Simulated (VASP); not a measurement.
These are optB86b-vdW, VASP's PBE PAW potentials (set 64) (plane waves; VASP 6.6.1) values and carry that method's errors.

VASP ran on this input.

### POSCAR
```
TiCo
1
    2.8869131088     0.0000000000     0.0000000000
    0.0000000000     2.8869131088     0.0000000000
    0.0000000000     0.0000000000     2.8869131088
Ti Co
1 1
Direct
  0.0000000000   0.0000000000   0.0000000000
  0.5000000000   0.5000000000   0.5000000000
```

### KPOINTS
```
Automatic mesh
0
G
 12 12 12
```

**INCAR**
```
SYSTEM = TiCo
PREC = Accurate
ENCUT = 520
EDIFF = 1E-7
NELM = 100
ALGO = Normal
LREAL = .FALSE.
LASPH = .TRUE.
ISMEAR = 1
SIGMA = 0.1
GGA = MK
PARAM1 = 0.1234
PARAM2 = 1.0
LUSE_VDW = .TRUE.
AGGAC = 0.0
LMAXMIX = 4
LWAVE = .FALSE.
LCHARG = .FALSE.
ISIF = 2
```

POTCAR, in this order: Ti_sv Co (PBE.64 set). Program: vasp_std.

Output of the run:

**OSZICAR**
```
       N       E                     dE             d eps       ncg     rms          rms(c)
DAV:   1     0.159266355983E+03    0.15927E+03   -0.10542E+04  2352   0.192E+03
DAV:   2    -0.297565733709E+01   -0.16224E+03   -0.15949E+03  2388   0.418E+02
DAV:   3    -0.122341717596E+02   -0.92585E+01   -0.91789E+01  3696   0.110E+02
DAV:   4    -0.125259650927E+02   -0.29179E+00   -0.29017E+00  2892   0.156E+01
DAV:   5    -0.125362164958E+02   -0.10251E-01   -0.10251E-01  3454   0.272E+00    0.146E+01
DAV:   6    -0.109065441749E+02    0.16297E+01   -0.12033E+01  2674   0.543E+01    0.650E+00
DAV:   7    -0.126622694782E+02   -0.17557E+01   -0.22845E+01  3752   0.500E+01    0.199E+01
DAV:   8    -0.104470098221E+02    0.22153E+01   -0.12853E+01  3460   0.373E+01    0.187E+00
DAV:   9    -0.104806738272E+02   -0.33664E-01   -0.23449E-01  3250   0.507E+00    0.180E+00
DAV:  10    -0.104636515635E+02    0.17022E-01   -0.77560E-02  3510   0.365E+00    0.461E-01
DAV:  11    -0.104625082930E+02    0.11433E-02   -0.51032E-03  3046   0.824E-01    0.248E-01
DAV:  12    -0.104620410303E+02    0.46726E-03   -0.15883E-03  3518   0.354E-01    0.638E-02
DAV:  13    -0.104620166871E+02    0.24343E-04   -0.87940E-05  2876   0.960E-02    0.333E-02
DAV:  14    -0.104620099257E+02    0.67615E-05   -0.41714E-05  3272   0.652E-02    0.250E-03
DAV:  15    -0.104620099728E+02   -0.47097E-07   -0.14148E-06  2640   0.154E-02    0.110E-03
DAV:  16    -0.104620099742E+02   -0.14634E-08   -0.64005E-08  1522   0.386E-03
   1 F= -.10462010E+02 E0= -.10461736E+02  d E =-.820582E-03
```

File OUTCAR:
```
------------------------ aborting loop because EDIFF is reached ----------------------------------------
  FORCE on cell =-STRESS in cart. coord.  units (eV):
  Direction    XX          YY          ZZ          XY          YZ          ZX
  --------------------------------------------------------------------------------------
  Total        1.9186051      1.9186051      1.9186051      0.0000000     -0.0000000     -0.0000000
  in kB      127.7600369    127.7600369    127.7600369      0.0000000     -0.0000000     -0.0000000
  external PRESSURE =     127.7600369 kB  Pullay stress =       0.0000000 kB
  volume of cell :       24.06
      direct lattice vectors                 reciprocal lattice vectors
     2.886913109  0.000000000  0.000000000     0.346390751  0.000000000  0.000000000
     0.000000000  2.886913109  0.000000000     0.000000000  0.346390751  0.000000000
     0.000000000  0.000000000  2.886913109     0.000000000  0.000000000  0.346390751
 POSITION                                       TOTAL-FORCE (eV/Angst)
 -----------------------------------------------------------------------------------
      0.00000      0.00000      0.00000         0.000000      0.000000      0.000000
      1.44346      1.44346      1.44346         0.000000      0.000000      0.000000
 -----------------------------------------------------------------------------------
    total drift:                                0.000000      0.000000     -0.000000
  FREE ENERGIE OF THE ION-ELECTRON SYSTEM (eV)
  ---------------------------------------------------
  free  energy   TOTEN  =       -10.4620099742 eV

  energy  without entropy=      -10.4611893919  energy(sigma->0) =      -10.46173645
```
(Selected blocks of OUTCAR.)

### OUTCAR
```
 val. band max:       11.2158841936   @ k =   0.4167   0.3333   0.3333

 cond. band min:      11.2207937304   @ k =   0.5000   0.0833   0.0833


 Fermi energy:        11.2185534396

 k-point     1 :       0.0000    0.0000    0.0000
  band No.  band energies     occupation
      1     -45.6841      2.00000
      2     -21.8536      2.00000
      3     -21.8536      2.00000
      4     -21.8536      2.00000
      5       3.1732      2.00000
      6       6.8742      2.00000
      7       6.8742      2.00000
      8       9.5170      2.00000
      9       9.5170      2.00000
     10       9.5171      2.00000
     11      12.0374     -0.00000
     12      12.0374     -0.00000
     13      14.2348      0.00000
     14      14.2348      0.00000

 k-point     2 :       0.0833    0.0000    0.0000
  band No.  band energies     occupation
      1     -45.6808      2.00000
      2     -21.8830      2.00000
      3     -21.8516      2.00000
      4     -21.8516      2.00000
      5       3.3241      2.00000
      6       6.9433      2.00000
      7       6.9522      2.00000
      8       9.5067      2.00000
      9       9.5068      2.00000
     10       9.5454      2.00000
     11      11.9536     -0.00000
     12      12.0707     -0.00000
     13      14.0162      0.00000
     14      14.0162      0.00000

 k-point     3 :       0.1667    0.0000    0.0000
  band No.  band energies     occupation
      1     -45.6716      2.00000
      2     -21.9628      2.00000
      3     -21.8461      2.00000
      4     -21.8461      2.00000
      5       3.7638      2.00000
      6       7.1458      2.00000
      7       7.1607      2.00000
      8       9.4817      2.00000
      9       9.4817      2.00000
     10       9.6254      2.00000
     11      11.7097     -0.00000
     12      12.1461     -0.00000
     13      13.4901      0.00000
     14      13.4901      0.00000

 k-point     4 :       0.2500    0.0000    0.0000
  band No.  band energies     occupation
...
```

The compound is TiCo in the CsCl type structure. This cell is one point of a volume scan, at 0.94 of the reference volume. The run is not spin-polarised, so no magnetic state was tried. The electron count is odd and the run is not spin-polarised, which forces a metal.
